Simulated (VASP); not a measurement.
Calculation: PBE GGA, VASP's PBE PAW potentials (set 64) (plane waves; VASP).

A VASP calculation is set up with these files.

KPOINTS:
```
Automatic mesh
0
Gamma
3 3 2
0 0 0
```

File POSCAR:
```
CuAu
1
    2.8560000000     0.0000000000     0.0000000000
    0.0000000000     2.8560000000     0.0000000000
    0.0000000000     0.0000000000     3.7434000000
Cu Au
1 1
Direct
  0.0000000000   0.0000000000   0.0000000000
  0.5000000000   0.5000000000   0.5000000000
```

**INCAR**
```
# general
SYSTEM  = CuAu
PREC    = Accurate
ENCUT   = 400
LREAL   = .FALSE.
LASPH   = .TRUE.

# electronic loop
EDIFF   = 1E-6
NELM    = 100
ALGO    = Normal
LMAXMIX = 6

# smearing
ISMEAR  = 1
SIGMA   = 0.1

# functional
GGA     = PE

# ions
ISIF    = 2

# output
LWAVE   = .FALSE.
LCHARG  = .FALSE.
```

POTCAR, in this order: Cu Au (PBE.64 set). Program: vasp_std.

Output of the run:

OSZICAR:
```
       N       E                     dE             d eps       ncg     rms          rms(c)
DAV:   1     0.109852204858E+03    0.10985E+03   -0.97637E+03   196   0.167E+03
DAV:   2    -0.510113721974E+01   -0.11495E+03   -0.10817E+03   180   0.290E+02
DAV:   3    -0.844235174282E+01   -0.33412E+01   -0.33021E+01   215   0.586E+01
DAV:   4    -0.848049285118E+01   -0.38141E-01   -0.38134E-01   230   0.558E+00
DAV:   5    -0.848172559929E+01   -0.12327E-02   -0.12327E-02   259   0.973E-01    0.103E+01
DAV:   6    -0.799392593800E+01    0.48780E+00   -0.93920E+00   188   0.886E+01    0.560E+00
DAV:   7    -0.746628938932E+01    0.52764E+00   -0.26796E+00   216   0.815E+01    0.422E+00
DAV:   8    -0.744607516171E+01    0.20214E-01   -0.16700E-01   268   0.759E+00    0.220E+00
DAV:   9    -0.743949680988E+01    0.65784E-02   -0.28500E-02   274   0.562E+00    0.202E-01
DAV:  10    -0.743862839055E+01    0.86842E-03   -0.62684E-03   262   0.256E+00    0.621E-02
DAV:  11    -0.743862519469E+01    0.31959E-05   -0.34240E-04   266   0.535E-01    0.257E-02
DAV:  12    -0.743861886584E+01    0.63289E-05   -0.32018E-05   261   0.135E-01    0.472E-03
DAV:  13    -0.743861818286E+01    0.68298E-06   -0.47074E-07   174   0.167E-02
   1 F= -.74386182E+01 E0= -.74372613E+01  d E =-.407075E-02
```

File OUTCAR:
```
------------------------ aborting loop because EDIFF is reached ----------------------------------------
  FORCE on cell =-STRESS in cart. coord.  units (eV):
  Direction    XX          YY          ZZ          XY          YZ          ZX
  --------------------------------------------------------------------------------------
  Total       -1.0915312     -1.0915312     -0.4995342      0.0000000     -0.0000000     -0.0000000
  in kB      -57.2748680    -57.2748680    -26.2115766      0.0000000     -0.0000000     -0.0000000
  external PRESSURE =     -46.9204375 kB  Pullay stress =       0.0000000 kB
  volume of cell :       30.53
      direct lattice vectors                 reciprocal lattice vectors
     2.856000000  0.000000000  0.000000000     0.350140056  0.000000000  0.000000000
     0.000000000  2.856000000  0.000000000     0.000000000  0.350140056  0.000000000
     0.000000000  0.000000000  3.743400000     0.000000000  0.000000000  0.267136827
 POSITION                                       TOTAL-FORCE (eV/Angst)
 -----------------------------------------------------------------------------------
      0.00000      0.00000      0.00000         0.000000      0.000000      0.000000
      1.42800      1.42800      1.87170         0.000000      0.000000      0.000000
 -----------------------------------------------------------------------------------
    total drift:                               -0.000000      0.000000      0.000000
  FREE ENERGIE OF THE ION-ELECTRON SYSTEM (eV)
  ---------------------------------------------------
  free  energy   TOTEN  =        -7.4386181829 eV

  energy  without entropy=       -7.4345474322  energy(sigma->0) =       -7.43726127
```
(Selected blocks of OUTCAR.)

### OUTCAR
```
 val. band max:        6.7427642210   @ k =   0.3333   0.0000   0.5000

 cond. band min:       8.6532520767   @ k =   0.3333   0.3333   0.5000


 Fermi energy:         6.7731983406

 k-point     1 :       0.0000    0.0000    0.0000
  band No.  band energies     occupation
      1      -1.2840      2.00000
      2       1.8628      2.00000
      3       2.0040      2.00000
      4       4.1808      2.00000
      5       4.1808      2.00000
      6       5.1547      2.00000
      7       5.2056      2.00000
      8       5.8403      2.00000
      9       6.2630      2.00000
     10       6.4741      2.00020
     11       6.4741      2.00020
     12      10.2012      0.00000
     13      15.6338      0.00000
     14      17.8596      0.00000
     15      17.8596      0.00000

 k-point     2 :       0.3333    0.0000    0.0000
  band No.  band energies     occupation
      1       0.7879      2.00000
      2       2.5672      2.00000
      3       3.1863      2.00000
      4       3.3816      2.00000
      5       4.4395      2.00000
      6       4.6763      2.00000
      7       5.2033      2.00000
      8       5.2064      2.00000
      9       5.7108      2.00000
     10       6.0256      2.00000
     11       6.1534      2.00000
     12      10.3560      0.00000
     13      14.5311      0.00000
     14      16.4443      0.00000
     15      20.9891      0.00000

 k-point     3 :       0.3333    0.3333    0.0000
  band No.  band energies     occupation
      1       1.8215      2.00000
      2       2.7141      2.00000
      3       2.9304      2.00000
      4       3.0358      2.00000
      5       4.4160      2.00000
      6       5.1522      2.00000
      7       5.8516      2.00000
      8       5.9433      2.00000
      9       5.9753      2.00000
     10       6.1140      2.00000
     11       6.5360      2.00402
     12      11.4254      0.00000
     13      13.6889      0.00000
     14      16.8394      0.00000
     15      17.7202      0.00000
...
```

Unless said otherwise, spin-orbit coupling is left out, though it shifts the bands of the heavy elements here.

The compound is CuAu in the L1_0 structure. The cell was not relaxed at this level. The k-mesh is coarse (spacing up to 0.84 per Å, 2π included), so the numbers, energy and stress included, may not be converged in it. CuAu is a metal: the apparent gap between the printed "val. band max" and "cond. band min" comes from the few k-points sampled and is not a real band gap. The run is one of a series of settings (KPOINTS 3×3×2 Γ-centred mesh against the base run), some of them coarse on purpose.
